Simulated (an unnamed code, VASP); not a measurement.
# PtS2: VASP beside the unnamed code

Wanted: the spread between two codes on one cell, functional and k mesh. The cell is generated by rule, not measured, and may not be a known phase. The cell is taken from a series of runs on this material, whose earlier steps may have relaxed or scaled it; both programs get it as it stands.

Method: plane waves, with VASP 6.6.1 beside it; single point at PBE, in the unnamed code.

The structure was built from a prototype and need not be the compound's stable phase.

## (1) The starting structure

It takes space group Pnnm (No. 58, orthorhombic). Conventional cell: a = 5.451 Å, b = 5.451 Å, c = 3.821 Å, α = 90.00°, β = 90.00°, γ = 90.00°. Nearest to Pt lie 6 S at 2.39 to 2.41 Å. Nearest to S lie 3 Pt at 2.39 to 2.41 Å. Farther neighbours and most contacts between anions are not listed.

As a file:

```cif
data_structure
_symmetry_space_group_name_H-M 'P 1'
_symmetry_Int_Tables_number 1
_cell_length_a 5.4510
_cell_length_b 5.4510
_cell_length_c 3.8209
_cell_angle_alpha 90.000
_cell_angle_beta 90.000
_cell_angle_gamma 90.000
_cell_volume 113.53
loop_
_atom_site_label
_atom_site_type_symbol
_atom_site_fract_x
_atom_site_fract_y
_atom_site_fract_z
_atom_site_occupancy
Pt1 Pt 0.00000 0.00000 0.00000 1
Pt2 Pt 0.50000 0.50000 0.50000 1
S3 S 0.31516 0.30478 0.00000 1
S4 S 0.68484 0.69522 0.00000 1
S5 S 0.81516 0.19522 0.50000 1
S6 S 0.18484 0.80478 0.50000 1
```

## (2) the unnamed code: single point, PBE

The unnamed code runs on its default PAW (the set named soft_2) files.

A single point gives forces, pressure and levels at one fixed geometry, so differences don't come from the geometry; what else differs is listed under the comparison.

File input.yaml:

```yaml
crystal:
  lattice:
    - [5.4509941254, 0.0, 0.0]
    - [0.0, 5.4509941254, 0.0]
    - [0.0, 0.0, 3.8209341452]
  atoms:
    - { symbol: Pt, position: [0.0, 0.0, 0.0] }
    - { symbol: Pt, position: [0.5, 0.5, 0.5] }
    - { symbol: S, position: [0.3151596351, 0.304781979, 0.0] }
    - { symbol: S, position: [0.6848403649, 0.695218021, 0.0] }
    - { symbol: S, position: [0.8151596351, 0.195218021, 0.5] }
    - { symbol: S, position: [0.1848403649, 0.804781979, 0.5] }
kpoints:
  mp_grid: { grid: [6, 6, 8] }
hamiltonian:
  xc: pbe
scf:
  occupations: { method: methfessel_paxton, width: 0.15 }
output:
  forces: true
  stress: true
  eigenvalues: true
```

On the command line:

```bash
> dft run input.yaml --threads 8 --pin off --max-ram 14336MiB --backend cpu --events-out ev --progress --plain --runs-dir out
```

Numbers of over 12 decimals in the logs are rounded to 6 here.

Log:

```text
Engine: dft, aarch64-unknown-linux-gnu
Pseudopotentials: kind: paw
Pseudopotential: Pt, paw, valence charge 18, recommended cutoff 420 eV (normal), Pt.paw
Pseudopotential: S, paw, valence charge 6, recommended cutoff 420 eV (normal), S.paw
Functional definition: PBE
  parameter kappa = 0.804
  parameter beta = 0.066725
  exchange = pbe_x(kappa = kappa, mu = beta*pi^2/3)
  correlation = pbe_c(beta = beta)
Crystal: 6 atoms, lattice volume = 113.533 Å³
Basis set: ecut = 420 eV, 2217 PW (Γ), exchange–correlation on 80×80×54 points (8 copies of the dense FFT grid, shifted against one another)
Bands: 36, of which v1, the nominal top of the filled ones, is band 30 counted from 1 (29 counted from 0)
Symmetry: 8 space group operations
Space group: Pnnm (ITA 58), of the structure as read, at distance tolerance 4.8e-5 Å
k-points: 80 of 288
Non-local potential: Pt, projectors of the file, l = 0: 3, l = 1: 2, l = 2: 2, l = 3: 1
Non-local potential: S, projectors of the file, l = 0: 2, l = 1: 2, l = 2: 2
PAW form: soft (Blöchl's): semilocal exchange-correlation on the pseudo side does not see the compensation charge
PAW one-centre angular grid: Pt, 590 points (default); XC on 64 Gauss nodes
PAW one-centre angular grid: S, 110 points (default); XC on 64 Gauss nodes
Initial density: superposition of atomic densities (neutral atoms: chi_scale 0, normalization atom), corrected by the library's trained network
Initial wavefunctions: pseudopotential atomic-orbital guess
Functional: x = pbe(κ = 0.804, μ = 0.219515), c = pbe(β = 0.066725)
SCF iter   1: F=—  HF=-28654.465019 eV  |F-HF|=—  |Δ(HF+E_count)|=         —  Δρ=5.57e-3  dr2=3.25e-2  ethr=1.77e-3  ⟨swp⟩=6.0  Hψ=11654  notcnv=0
preconditioner: auto → Kerker (q_TF=auto, 2.453 Å⁻¹)  [metal: Δε(μ)=0.004 eV  Ē_g=8.282 eV  σ=0.150 eV  W_gap=0.02  n_scr=30 (ndim 8)  ℏωp=23.1 eV  f_vac=0.000  D(μ)=6.99/eV (n_scr^D=68)]
SCF iter   2: F=—  HF=-28654.461313 eV  |F-HF|=—  |Δ(HF+E_count)|=   3.71e-3  S|Δr|=    0.00e0  Δρ=2.82e-3  dr2=9.71e-3  ethr=5.41e-5  ⟨swp⟩=1.5  Hψ=3757  notcnv=0
SCF iter   3: F=—  HF=-28654.459826 eV  |F-HF|=—  |Δ(HF+E_count)|=   1.49e-3  S|Δr|=    0.00e0  Δρ=4.66e-4  dr2=1.59e-4  ethr=1.62e-5  ⟨swp⟩=2.5  Hψ=4420  notcnv=0
SCF iter   4: F=—  HF=-28654.459851 eV  |F-HF|=—  |Δ(HF+E_count)|=   2.57e-5  S|Δr|=    0.00e0  Δρ=1.18e-4  dr2=2.71e-5  ethr=2.65e-7  ⟨swp⟩=2.2  Hψ=4556  notcnv=0
SCF iter   5: F=—  HF=-28654.459802 eV  |F-HF|=—  |Δ(HF+E_count)|=   4.97e-5  S|Δr|=    0.00e0  Δρ=3.44e-5  dr2=2.18e-6  ethr=4.51e-8  ⟨swp⟩=2.4  Hψ=4273  notcnv=0
SCF iter   6: F=—  HF=-28654.459803 eV  |F-HF|=—  |Δ(HF+E_count)|=   1.47e-6  S|Δr|=    0.00e0  Δρ=1.13e-5  dr2=2.06e-7  ethr=3.64e-9  ⟨swp⟩=2.0  Hψ=4384  notcnv=0
SCF iter   7: F=-28654.459803 eV  HF=-28654.459803 eV  |F-HF|=5.94e-9  |Δ(HF+E_count)|=   1.84e-7  S|Δr|=    0.00e0  Δρ=2.86e-6  dr2=1.18e-8  ethr=1.67e-10  ⟨swp⟩=6.8  Hψ=11324  notcnv=0
SCF 1 converged in 7 iterations: F = -28654.459803 eV  dr2 = 1.18e-8
  greatest PAW one-centre occupation: 1.000 electrons in one spin orbital (limit 2), on the Pt atom at site 1 (counted from 0), in its partial waves of l = 0
SCF converged after 7 iterations
Stability not checked: this state was not tested for a lower state beside it, because cold or Methfessel-Paxton smearing, or corrected tetrahedra, fill the levels in a way that the test cannot read (fill_not_monotonic; see scf.lower_state_search)
Free energy (F): -28654.459803 eV
Harris-Foulkes:  -28654.459803 eV  (|F-HF|=5.94e-9)
Internal energy: -28654.457034 eV  (E = F + TS)
E sigma→0 (E₀):  -28654.459111 eV
Entropy (-TS):   -0.002769 eV (-0.461 meV/atom)
Fermi energy:    10.095605 eV
--- Per-component energies (eV) ---
  E_band       = -669.681475
  E_kinetic    = 1696.861448
  E_local      = -5719.296135  (includes V_loc(G=0)·N_el)
  E_nonlocal   = 511.450599
  E_hartree    = 2194.419459
  E_xc         = -909.601087
  E_vxc        = -952.397369  (∫ρ·V_xc dr)
  E_paw        = -21307.787549  (= ΣΔE_a)
  E_vpaw       = -595.135760  (= ΣTr[D̂ρ^β])
  E_aug_tail   = 0.000395  (compensation charges beyond the density's cutoff)
  E_ewald      = -5120.504163
  E_smearing   = -0.002769  (= −TS)
  E_closure    = 0.000000  (closes the sum)
  Σ components = -28654.459803   (vs F -28654.459803, Δ=0.00e0)
--- Forces (eV/Å), atoms counted from 1 ---
  atom   1  Pt     0.00000000     0.00000000    -0.00000000
  atom   2  Pt     0.00000000     0.00000000    -0.00000000
  atom   3  S      0.08344536    -0.08244622    -0.00000000
  atom   4  S     -0.08344536     0.08244622     0.00000000
  atom   5  S      0.08344536     0.08244622     0.00000000
  atom   6  S     -0.08344536    -0.08244622    -0.00000000
  max |Σ_I F_I| component: 5.68e-29 eV/Å
--- Stress (GPa, compression-positive) ---
        0.252192      -0.000000      -0.000000
       -0.000000      -0.307284      -0.000000
       -0.000000      -0.000000      -0.073857
  P = ⅓ Tr σ = -0.0430 GPa (-0.430 kbar)
--- Band table (eV; the first three rows and the last of 80) ---
  k-point 0: bands = [... 26 lower, 8.8016, 9.7070, 9.9485, 9.9495, 10.3228, 12.6749, 12.6868, 12.8982, ... 2 higher]
  k-point 1: bands = [... 26 lower, 9.2629, 9.6635, 9.9462, 9.9489, 10.1024, 12.1415, 12.1715, 12.5237, ... 2 higher]
  k-point 2: bands = [... 26 lower, 9.5047, 9.6327, 9.8766, 9.9085, 9.9872, 11.5055, 11.5300, 11.6377, ... 2 higher]
  k-point 79: bands = [... 26 lower, 9.6857, 9.6857, 9.7681, 9.7681, 11.1801, 11.1801, 11.2377, 11.2377, ... 2 higher]
```

The job ended after 2 s (8 threads of Arm Neoverse V2, shared host).

In the SCF lines HF is the Harris–Foulkes energy and dr2 the Hartree energy of the density residual, in eV; the loop may stop once dr2 is under the threshold and the program's other checks hold. Hψ counts applications of the Hamiltonian.

The run ends at a pressure of -0.04 GPa, with forces up to 0.12 eV/Å.

## (3) VASP: single point, PBE

The same cell, functional, mesh and smearing now go to VASP, with its own data sets and cutoff.

Lines of VASP's logs that name or quote its potential files are left out.

File INCAR:

```
SYSTEM = PtS2
PREC = Accurate
ENCUT = 500
EDIFF = 1E-06
NELM = 120
ISMEAR = 1
SIGMA = 0.15
LREAL = .FALSE.
ALGO = Normal
GGA = PE
NBANDS = 28
LASPH = .TRUE.
LORBIT = 11
LWAVE = .FALSE.
LCHARG = .FALSE.
ISIF = 2
GGA_COMPAT = .FALSE.
KPAR = 2
```

File POSCAR:

```
PtS2
1.0
    5.4509941254      0.0000000000      0.0000000000
    0.0000000000      5.4509941254      0.0000000000
    0.0000000000      0.0000000000      3.8209341452
Pt S
2 4
Direct
    0.0000000000      0.0000000000      1.0000000000
    0.5000000000      0.5000000000      0.5000000000
    0.3151596351      0.3047819790      1.0000000000
    0.6848403649      0.6952180210      1.0000000000
    0.8151596351      0.1952180210      0.5000000000
    0.1848403649      0.8047819790      0.5000000000
```

File KPOINTS:

```
Automatic mesh
0
Gamma
6 6 8
0 0 0
```

Potentials, in the order of the species: Pt and S (PBE family, release 64).

On the command line:

```bash
> mpirun -np 2 vasp_std
```

Log:

```text
[banner, memory and clock lines left out]
running    2 mpi-ranks, on    1 nodes
 distrk:  each k-point on    1 cores,    2 groups
 distr:  one band on    1 cores,    1 groups

 POSCAR found type information on POSCAR PtS
 POSCAR found :  2 types and       6 ions
 LDA part: xc-table for (Slater+PW92), standard interpolation
 POSCAR, INCAR and KPOINTS ok, starting setup
 FFT: planning ... GRIDC
 FFT: planning ... GRID_SOFT
 FFT: planning ... GRID
 WAVECAR not read
 entering main loop
       N       E                     dE             d eps       ncg     rms          rms(c)
DAV:   1     0.255084376720E+03    0.25508E+03   -0.20274E+04  4512   0.137E+03
DAV:   2    -0.158924390092E+02   -0.27098E+03   -0.26386E+03  5580   0.270E+02
DAV:   3    -0.319847463503E+02   -0.16092E+02   -0.15696E+02  5340   0.655E+01
DAV:   4    -0.323436841864E+02   -0.35894E+00   -0.35776E+00  5480   0.108E+01
DAV:   5    -0.323505312010E+02   -0.68470E-02   -0.68439E-02  5332   0.152E+00    0.244E+01
DAV:   6    -0.299358255857E+02    0.24147E+01   -0.26020E+01  4860   0.374E+01    0.213E+01
DAV:   7    -0.288730770729E+02    0.10627E+01   -0.47535E+00  4736   0.176E+01    0.919E+00
DAV:   8    -0.288580018139E+02    0.15075E-01   -0.47187E-01  4988   0.333E+00    0.270E+00
DAV:   9    -0.288428433163E+02    0.15158E-01   -0.46441E-02  5092   0.173E+00    0.780E-01
DAV:  10    -0.288427753828E+02    0.67933E-04   -0.59998E-03  4956   0.438E-01    0.282E-01
DAV:  11    -0.288426985410E+02    0.76842E-04   -0.11484E-03  4976   0.227E-01    0.521E-02
DAV:  12    -0.288426885845E+02    0.99565E-05   -0.19425E-04  4988   0.108E-01    0.137E-02
DAV:  13    -0.288426871649E+02    0.14197E-05   -0.99960E-06  5004   0.216E-02    0.483E-03
DAV:  14    -0.288426873472E+02   -0.18235E-06   -0.10244E-06  2716   0.661E-03
   1 F= -.28842687E+02 E0= -.28841780E+02  d E =-.272334E-02
```

Parts of OUTCAR (step 3):

```text
ion  position               nearest neighbor table
   1  0.000  0.000  0.000-   3 2.39   4 2.39   5 2.41   6 2.41   5 2.41   6 2.41
   2  0.500  0.500  0.500-   5 2.39   6 2.39   3 2.41   4 2.41   3 2.41   4 2.41
   3  0.315  0.305  0.000-   1 2.39   2 2.41   2 2.41
   4  0.685  0.695  0.000-   1 2.39   2 2.41   2 2.41
   5  0.815  0.195  0.500-   2 2.39   1 2.41   1 2.41
   6  0.185  0.805  0.500-   2 2.39   1 2.41   1 2.41

  LATTYP: Found a simple tetragonal cell.
 ALAT       =     5.4509941254
 C/A-ratio  =     0.7009609729

 Subroutine GETGRP returns: Found  8 space group operations
 (whereof  4 operations were pure point group operations)

The static configuration has the point symmetry C_2h.
 The point group associated with its full space group is D_2h.

 Found     80 irreducible k-points:

   k-points           NKPTS =     80   k-points in BZ     NKDIM =     80   number of bands    NBANDS=     28

   dimension x,y,z NGX =    40 NGY =   40 NGZ =   28
   dimension x,y,z NGXF=    80 NGYF=   80 NGZF=   56

   ENCUT  =  500.0 eV  36.75 Ry    6.06 a.u.   9.94  9.94  6.97*2*pi/ulx,y,z

   NELECT =      44.0000    total number of electrons

 k-points in reciprocal lattice and weights: Automatic mesh
   0.00000000  0.00000000  0.00000000       0.003
   0.16666667  0.00000000  0.00000000       0.007
   0.00000000  0.16666667  0.00000000       0.007
   0.33333333  0.00000000  0.00000000       0.007
   0.00000000  0.33333333  0.00000000       0.007
   0.50000000  0.00000000  0.00000000       0.003
   0.00000000  0.50000000  0.00000000       0.003
   0.16666667  0.16666667  0.00000000       0.014
   0.33333333  0.16666667  0.00000000       0.014
[...]
-0.33333333  0.50000000  0.50000000       0.007
   0.50000000  0.50000000  0.50000000       0.003

 average (electrostatic) potential at core
       1 -68.9678       2 -68.9678       3 -85.9158       4 -85.9158       5 -85.9158
       6 -85.9158

 E-fermi :   5.9956

 k-point     1 :       0.0000    0.0000    0.0000
  band No.  band energies     occupation
    ...
     18       4.6485      2.00000
     19       4.7157      2.00000
     20       5.6087      2.00161
     21       5.8549      2.03486
     22       5.8559      2.03290
     23       6.2226     -0.05412
     24       8.5764     -0.00000
     25       8.5884     -0.00000
     26       8.7985     -0.00000
     27      10.3763      0.00000
    ...

 k-point     2 :       0.1667    0.0000    0.0000
  band No.  band energies     occupation
    ...
     18       4.5000      2.00000
     19       4.7092      2.00000
     20       5.4751      2.00001
     21       5.5342      2.00012
     22       6.0353      0.56923
     23       6.3769     -0.00192
     24       8.3912     -0.00000
     25       8.5003     -0.00000
     26       8.9769     -0.00000
     27      10.4819      0.00000
    ...

 k-point     3 :       0.0000    0.1667    0.0000
  band No.  band energies     occupation
    ...
     17       3.0920      2.00000
     18       4.5239      2.00000
     19       4.7110      2.00000
     20       5.4778      2.00001
     21       5.5542      2.00026
     22       6.0845      0.16668
     23       6.3837     -0.00156
     24       8.3755     -0.00000
     25       8.5077     -0.00000
     26       8.9623     -0.00000
    ...

  Total       -0.0116952     -0.4103435     -0.3337601      0.0000000      0.0000000      0.0000000
  in kB       -0.1650424     -5.7907814     -4.7100339      0.0000000      0.0000000      0.0000000
  external PRESSURE =      -3.5552859 kB  Pullay stress =       0.0000000 kB

  energy-cutoff  :      500.00
  volume of cell :      113.53
      direct lattice vectors                 reciprocal lattice vectors
     5.450994125  0.000000000  0.000000000     0.183452775  0.000000000  0.000000000
     0.000000000  5.450994125  0.000000000     0.000000000  0.183452775  0.000000000
     0.000000000  0.000000000  3.820934145     0.000000000  0.000000000  0.261716104

 POSITION                                       TOTAL-FORCE (eV/Angst)
 -----------------------------------------------------------------------------------
      0.00000      0.00000      0.00000         0.000000      0.000000      0.000000
      2.72550      2.72550      1.91047         0.000000      0.000000      0.000000
      1.71793      1.66136      0.00000         0.090326     -0.076458      0.000000
      3.73306      3.78963      0.00000        -0.090326      0.076458     -0.000000
      4.44343      1.06413      1.91047         0.090326      0.076458      0.000000
      1.00756      4.38686      1.91047        -0.090326     -0.076458      0.000000
 -----------------------------------------------------------------------------------
    total drift:                                0.000000      0.000000     -0.000000

  FREE ENERGIE OF THE ION-ELECTRON SYSTEM (eV)
  ---------------------------------------------------
  free  energy   TOTEN  =       -28.8426873472 eV

  energy  without entropy=      -28.8399640065  energy(sigma->0) =      -28.84177957

 total charge
# of ion       s       p       d       tot
------------------------------------------
    1        0.649   0.699   7.982   9.330
    2        0.649   0.699   7.982   9.330
    3        1.357   2.262   0.000   3.619
    4        1.357   2.262   0.000   3.619
    5        1.357   2.262   0.000   3.619
    6        1.357   2.262   0.000   3.619
--------------------------------------------------
tot          6.728  10.447  15.963  33.137

[... 3 further parts left out ...]
```

The run ends at a pressure of -0.36 GPa, with forces up to 0.12 eV/Å.

## (4) Differences

Known differences besides the PAW data sets themselves: the data sets differ in valence electrons: 60 a cell in the unnamed code, 44 in VASP; the data sets hold 60 valence electrons in the unnamed code (default PAW (the set named soft_2) files) and 44 in VASP; the cutoff is 420 eV in the unnamed code and 500 eV in VASP. Total energies have different zeros and are not compared.

The two programs side by side:

```tsv
quantity	unnamed code	VASP	difference
pressure (GPa)	-0.04	-0.36	+0.31
```

Forces (eV/Å; atoms numbered as in POSCAR):

```tsv
atom	unnamed code x, y, z	VASP x, y, z
Pt1	0.000, 0.000, 0.000	0.000, 0.000, 0.000
Pt2	0.000, 0.000, 0.000	0.000, 0.000, 0.000
S3	0.083, -0.082, 0.000	0.090, -0.076, 0.000
S4	-0.083, 0.082, 0.000	-0.090, 0.076, 0.000
S5	0.083, 0.082, 0.000	0.090, 0.076, 0.000
S6	-0.083, -0.082, 0.000	-0.090, -0.076, 0.000
```

The forces differ by 4.3 meV/Å r.m.s., which is 7.7 % of the r.m.s. force of 0.06 eV/Å (both taken over all components).

## (5) VASP: single point, PBE

A single point gives forces, pressure and levels at one fixed geometry, so differences don't come from the geometry; what else differs is listed under the comparison.

INCAR is that of step 3.

File POSCAR:

```
PtS2
1.0
    5.4509941254      0.0000000000      0.0000000000
    0.0000000000      5.4509941254      0.0000000000
    0.0000000000      0.0000000000      3.8209341452
Pt S
2 4
Direct
    0.0000000000      0.0000000000      1.0000000000
    0.5000000000      0.5000000000      0.5000000000
    0.3203484631      0.2995931509      1.0000000000
    0.6796515369      0.7004068491      1.0000000000
    0.8203484631      0.2004068491      0.5000000000
    0.1796515369      0.7995931509      0.5000000000
```

KPOINTS is that of step 3.

On the command line:

```bash
> mpirun -np 2 vasp_std
```

Log:

```text
[... set-up lines as in an earlier step ...]
 entering main loop
       N       E                     dE             d eps       ncg     rms          rms(c)
DAV:   1     0.255204773954E+03    0.25520E+03   -0.20270E+04  4504   0.137E+03
DAV:   2    -0.158666989351E+02   -0.27107E+03   -0.26393E+03  5580   0.270E+02
DAV:   3    -0.320266041174E+02   -0.16160E+02   -0.15762E+02  5356   0.655E+01
DAV:   4    -0.323818867542E+02   -0.35528E+00   -0.35418E+00  5496   0.108E+01
[...]
DAV:  12    -0.288705845939E+02    0.59530E-05   -0.17813E-04  4968   0.103E-01    0.161E-02
DAV:  13    -0.288705830557E+02    0.15381E-05   -0.11175E-05  4968   0.246E-02    0.558E-03
DAV:  14    -0.288705832804E+02   -0.22470E-06   -0.10640E-06  2684   0.657E-03
   1 F= -.28870583E+02 E0= -.28869606E+02  d E =-.293272E-02
```

OUTCAR, selected parts (step 5):

```text
  Total        0.1176581     -0.6527200     -0.4970913      0.0000000      0.0000000      0.0000000
  in kB        1.6603948     -9.2112066     -7.0149689      0.0000000      0.0000000      0.0000000
  external PRESSURE =      -4.8552602 kB  Pullay stress =       0.0000000 kB

 POSITION                                       TOTAL-FORCE (eV/Angst)
 -----------------------------------------------------------------------------------
      0.00000      0.00000      0.00000        -0.000000      0.000000      0.000000
      2.72550      2.72550      1.91047        -0.000000      0.000000      0.000000
      1.74622      1.63308      0.00000         0.172672     -0.152365      0.000000
      3.70478      3.81791      0.00000        -0.172672      0.152365     -0.000000
      4.47171      1.09242      1.91047         0.172672      0.152365      0.000000
      0.97928      4.35858      1.91047        -0.172672     -0.152365     -0.000000
 -----------------------------------------------------------------------------------
    total drift:                                0.000000     -0.000000     -0.000000

  FREE ENERGIE OF THE ION-ELECTRON SYSTEM (eV)
  ---------------------------------------------------
  free  energy   TOTEN  =       -28.8705832804 eV

  energy  without entropy=      -28.8676505563  energy(sigma->0) =      -28.86960571

[... 2 parts as in an earlier step ...]

[... 1 further part left out ...]
[key lines of the parts left out:]
E-fermi :   6.0103
```

The run ends at a pressure of -0.49 GPa, with forces up to 0.23 eV/Å.

(Continued in part 2 of 2.)

[Lines on the potential files, build, host, timing and source positions are cut from VASP's logs without a mark.]

[Logs are printed without paths, hosts, clocks, repeated set-up lines and the standing remarks that a program may print on its own settings, such as how far it seeks lower states.]

[Hosts, paths, dates, database ids (printed as entryN), source tags and the programs' standing remarks are cut or masked in the printed files.]
